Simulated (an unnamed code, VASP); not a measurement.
# Si19O32 (amorphous SiO1.7): VASP beside the unnamed code, part 2 of 2

One calculation is typed for both programs; each brings its own data sets. How far apart do they land? Of the first pair: The structure shown is the start of the unnamed-code relaxation below; VASP solves that cell, so the two are compared at the walk's first step.

VASP 6.6.1 and the unnamed code.

So far. Step 3 (VASP: single point, PBEsol, start cell, pair 1): The run ends at a pressure of -4.32 GPa, with forces up to 1.3 eV/Å.

### Step 4. Comparison

Known differences besides the potentials themselves: the cutoff is 420 eV in the unnamed code and 520 eV in VASP (PREC = Accurate, projectors in real space); the unnamed code makes its cores anew for this functional, VASP keeps those of its PBE data sets. Total energies have different zeros and are not compared.

Forces on 10 of the 153 atoms, those with the largest forces and the largest differences (eV/Å; atoms numbered as in POSCAR):

| atom | unnamed code x, y, z | VASP x, y, z |
| --- | --- | --- |
| Si33 | 0.586, 1.099, 0.133 | 0.610, 1.144, 0.186 |
| Si37 | -0.303, -0.226, -0.061 | -0.358, -0.290, -0.117 |
| Si53 | 0.003, 0.005, 0.004 | 0.090, -0.042, 0.084 |
| Si56 | -0.335, -1.111, -0.193 | -0.310, -1.154, -0.211 |
| O63 | -0.140, -0.177, -0.614 | -0.143, -0.160, -0.675 |
| O65 | 0.009, -0.004, 0.002 | 0.118, 0.065, -0.058 |
| O86 | 0.002, -0.012, 0.003 | 0.190, -0.152, 0.026 |
| O145 | 0.018, 0.064, 0.273 | 0.007, 0.098, 0.297 |
| O149 | -0.239, 0.235, -0.080 | -0.286, 0.241, -0.095 |
| O150 | 0.249, -0.015, -0.014 | 0.286, -0.022, -0.025 |

The forces differ by 35 meV/Å r.m.s., which is 33.2 % of the r.m.s. force of 0.105 eV/Å (both taken over all components).

### Step 5. The unnamed code: relaxation, PBEsol

This run makes the geometry at which the two programs are then compared.

The structure compared here is the end of the unnamed-code relaxation.

This is the run of step 2 again, met here at its other cell.

### Step 6. VASP: single point, PBEsol, relaxed atoms in a fixed cell, pair 2

The same cell, functional, mesh and smearing now go to VASP, with its own data sets.

Input file INCAR:

```
SYSTEM = Si19O32
PREC = Accurate
ENCUT = 520
EDIFF = 1E-06
NELM = 120
ISMEAR = -1
SIGMA = 0.025
LREAL = Auto
ALGO = Normal
GGA = PS
NBANDS = 509
LORBIT = 11
LWAVE = .FALSE.
LCHARG = .FALSE.
ISIF = 2
LASPH = .TRUE.
GGA_COMPAT = .FALSE.
EFERMI = MIDGAP
```

Input file POSCAR:

```
Si19O32
1.0
   13.3125000000      0.0000000000      0.0000000000
    0.0000000000     13.3125000000      0.0000000000
    0.0000000000      0.0000000000     13.3125000000
Si O
57 96
Direct
    0.1704100000      0.1173900000      0.9800000000
    0.6749800000      0.4709700000      0.2637100000
[... 3 atom lines left out ...]
    0.7921600000      0.7434400000      0.3444700000
[... 3 atom lines left out ...]
    0.8602300000      0.7551200000      0.7868700000
[... 3 atom lines left out ...]
    0.4784300000      0.5744100000      0.9883500000
[... 11 atom lines left out ...]
    0.7413700000      0.0286800000      0.8861200000
    0.8178600000      0.3543400000      0.9242300000
    0.8851000000      0.8789100000      0.0869900000
    0.0442200000      0.5568400000      0.1015900000
[... 2 atom lines left out ...]
    0.9406300000      0.4135900000      0.7321500000
    0.7020300000      0.5637600000      0.9182700000
[... 3 atom lines left out ...]
    0.8107000000      0.5751400000      0.1916500000
[... 3 atom lines left out ...]
    0.7593900000      0.5662300000      0.6957900000
[... 6 atom lines left out ...]
    0.5093300000      0.7905000000      0.8893100000
[... 2 atom lines left out ...]
    0.5659500000      0.9736700000      0.0138300000
[... 4 atom lines left out ...]
    0.7508300000      0.7402700000      0.9309100000
[... 4 atom lines left out ...]
    0.0018300000      0.5222900000      0.7545500000
[... 1 atom line left out ...]
    0.6823100000      0.5686000000      0.7946200000
    0.4356600000      0.5769900000      0.1024100000
[... 4 atom lines left out ...]
    0.8223900000      0.4646900000      0.7124800000
[... 1 atom line left out ...]
    0.9105500000      0.3569600000      0.8416600000
[... 7 atom lines left out ...]
    0.4158200000      0.4853500000      0.9299700000
[... 3 atom lines left out ...]
    0.7009600000      0.8237000000      0.3470800000
    0.7797500000      0.4706900000      0.9500900000
[... 2 atom lines left out ...]
    0.5754500000      0.4392800000      0.2016300000
[... 3 atom lines left out ...]
    0.9040900000      0.7870700000      0.3552200000
[... 2 atom lines left out ...]
    0.4986600000      0.9027200000      0.9392900000
[... 1 atom line left out ...]
    0.8379000000      0.6608800000      0.7096700000
[... 10 atom lines left out ...]
    0.7441600000      0.3696400000      0.2597800000
[... 2 atom lines left out ...]
    0.4722600000      0.6903400000      0.9489000000
    0.9821300000      0.7829800000      0.8015600000
[... 1 atom line left out ...]
    0.0812900000      0.6754400000      0.1081200000
    0.8012900000      0.8035600000      0.0314900000
[... 2 atom lines left out ...]
    0.6849200000      0.9696200000      0.9783900000
[... 1 atom line left out ...]
    0.9639400000      0.9168900000      0.9991600000
    0.9540600000      0.8176300000      0.1688700000
[... 1 atom line left out ...]
    0.5968400000      0.5405300000      0.9779300000
[... 3 atom lines left out ...]
    0.6576700000      0.5199100000      0.3756800000
[... 3 atom lines left out ...]
    0.1240400000      0.7272800000      0.9276700000
[... 1 atom line left out ...]
    0.8022600000      0.8469500000      0.7323000000
[... 2 atom lines left out ...]
    0.8625600000      0.3021300000      0.0356900000
[... 5 atom lines left out ...]
    0.8333600000      0.9747000000      0.1566400000
[... 3 atom lines left out ...]
    0.7878600000      0.6851900000      0.2338300000
[... 2 atom lines left out ...]
    0.5458800000      0.9243100000      0.1239700000
    0.6363800000      0.7775100000      0.8857400000
    0.9184700000      0.5583400000      0.1425600000
[... 2 atom lines left out ...]
    0.6103900000      0.8692400000      0.6425200000
```

Input file KPOINTS:

```
Automatic mesh
0
Gamma
1 1 1
0 0 0
```

Potentials, in the order of the species: Si and O (PBE family, release 64).

Started as:

```bash
$ export OMP_NUM_THREADS=3
$ mpirun -np 1 vasp_gam
```

Numbers of over 12 decimals in the logs are rounded to 6 here.

The program printed:

```text
[banner, memory and clock lines left out]
running    1 mpi-ranks, on    1 nodes
[...]
Offloading initialized ...    1 GPUs detected
[...]
[... a notice as in an earlier step ...]

 LDA part: xc-table for (Slater+PW92), standard interpolation
 POSCAR, INCAR and KPOINTS ok, starting setup
[...]
entering main loop
       N       E                     dE             d eps       ncg     rms          rms(c)
DAV:   1     0.731331920678E+04    0.73133E+04   -0.45789E+05  1034   0.151E+03
DAV:   2    -0.587153064222E+03   -0.79005E+04   -0.76100E+04  1263   0.362E+02
DAV:   3    -0.131543654745E+04   -0.72828E+03   -0.72234E+03  1188   0.117E+02
DAV:   4    -0.133285552986E+04   -0.17419E+02   -0.17326E+02  1204   0.194E+01
[...]
DAV:  17    -0.118918408865E+04   -0.80725E-05   -0.68468E-05  1252   0.185E-02    0.107E-02
DAV:  18    -0.118918409109E+04   -0.24396E-05   -0.23502E-05  1180   0.882E-03    0.861E-03
DAV:  19    -0.118918409134E+04   -0.24878E-06   -0.38855E-06  1012   0.356E-03
   1 F= -.11891841E+04 E0= -.11891841E+04  d E =-.903595E-05
```

OUTCAR, selected parts (step 6):

```text
  Total      -89.8134613    -36.8201118    -70.6328444     -3.1719697    -15.4887535    -18.9058787
  in kB      -60.9920392    -25.0044222    -47.9665426     -2.1540746    -10.5183638    -12.8389228
  external PRESSURE =     -44.6543347 kB  Pullay stress =       0.0000000 kB

 POSITION                                       TOTAL-FORCE (eV/Angst)
 -----------------------------------------------------------------------------------
      2.26858      1.56275     13.04625        -0.004932      0.004747     -0.065834
[...]
0.55180      0.07695     10.67915         0.023309     -0.021770      0.002456
      5.79932     10.90720      7.32347         0.049652      0.028536     -0.034800
      9.26710      4.00853      7.92027        -0.026288      0.012156      0.007586
      2.52991      6.82159      8.57125        -0.012189     -0.018014     -0.014314
      2.06251      0.43399      2.44085        -0.005910     -0.006726      0.010898
      0.85693      2.43885      8.88396        -0.008225     -0.014964     -0.008406
      5.53560      6.46122     12.38023         0.028508     -0.004647      0.000628
      2.91397      6.27551     12.08030         0.027345     -0.001931     -0.017868
     12.98821      5.47477      5.35735        -0.009294      0.002504     -0.094856
     10.26434     12.89702      7.91282        -0.000993     -0.026392     -0.024161
      9.33153     10.96551      4.62050        -0.019466      0.039061     -0.011608
     10.38042      6.26606     12.64807         0.002860      0.028079      0.000461
[...]
-----------------------------------------------------------------------------------
    total drift:                                0.024736      0.018969     -0.003677

  FREE ENERGIE OF THE ION-ELECTRON SYSTEM (eV)
  ---------------------------------------------------
  free  energy   TOTEN  =     -1189.1840913416 eV

  energy  without entropy=    -1189.1840823056  energy(sigma->0) =    -1189.18408682

[... 2 parts as in an earlier step ...]

[... 1 further part left out ...]
[key lines of the parts left out:]
E-fermi :   3.3116
```

The run ends at a pressure of -4.47 GPa, with forces up to 0.14 eV/Å.

### Step 7. Differences

The two programs side by side:

| quantity | unnamed code | VASP | difference |
| --- | --- | --- | --- |
| gap on the k mesh (eV) | 0.598 | 0.594 | +0.005 |

Forces on 7 of the 153 atoms, those with the largest forces and the largest differences (eV/Å; atoms numbered as in POSCAR):

| atom | unnamed code x, y, z | VASP x, y, z |
| --- | --- | --- |
| Si15 | 0.006, 0.008, 0.004 | 0.046, 0.085, -0.056 |
| Si29 | -0.003, 0.000, 0.002 | -0.067, -0.084, -0.026 |
| Si37 | -0.008, -0.013, 0.001 | -0.080, -0.101, -0.013 |
| Si44 | 0.001, 0.010, 0.015 | -0.050, -0.079, 0.055 |
| Si53 | -0.009, 0.026, -0.008 | 0.089, -0.020, 0.064 |
| O65 | -0.004, -0.013, 0.006 | 0.108, 0.076, -0.055 |
| O125 | 0.017, -0.010, 0.008 | -0.040, 0.073, 0.088 |

The forces differ by 33 meV/Å r.m.s., where the r.m.s. force is 0.010 eV/Å in the unnamed code and 0.034 eV/Å in VASP: the atoms lie near their places of rest in the unnamed code, so a percentage would say little (all taken over all components). A gap on the mesh is an upper bound, since the band edges may lie between its points.

### Step 8. What came out

| Property | Result |
| --- | --- |
| r.m.s. force difference (single point, PBEsol, start cell, pair 1) | 35 meV/Å |
| r.m.s. force difference (single point, PBEsol, relaxed atoms in a fixed cell, pair 2) | 33 meV/Å |

The r.m.s. force difference is 35 meV/Å (single point, PBEsol, start cell, pair 1), beyond the 12 meV/Å picked in this series as the mark of a large difference. What causes the difference of the single point, PBEsol, start cell, pair 1 pair stays open here. What causes the difference of the single point, PBEsol, relaxed atoms in a fixed cell, pair 2 pair stays open here. Such differences can come from data sets, numerical settings and the points named under the comparisons, not from the functional's error against experiment.

[Lines on the potential files, build, host, timing and source positions are cut from VASP's logs without a mark.]

[Logs are printed without paths, hosts, clocks, repeated set-up lines and the standing remarks that a program may print on its own settings, such as how far it seeks lower states.]

[Hosts, paths, dates, database ids (printed as entryN), source tags and the programs' standing remarks are cut or masked in the printed files.]

[VASP runs that did not converge can be left out without a line of their own.]
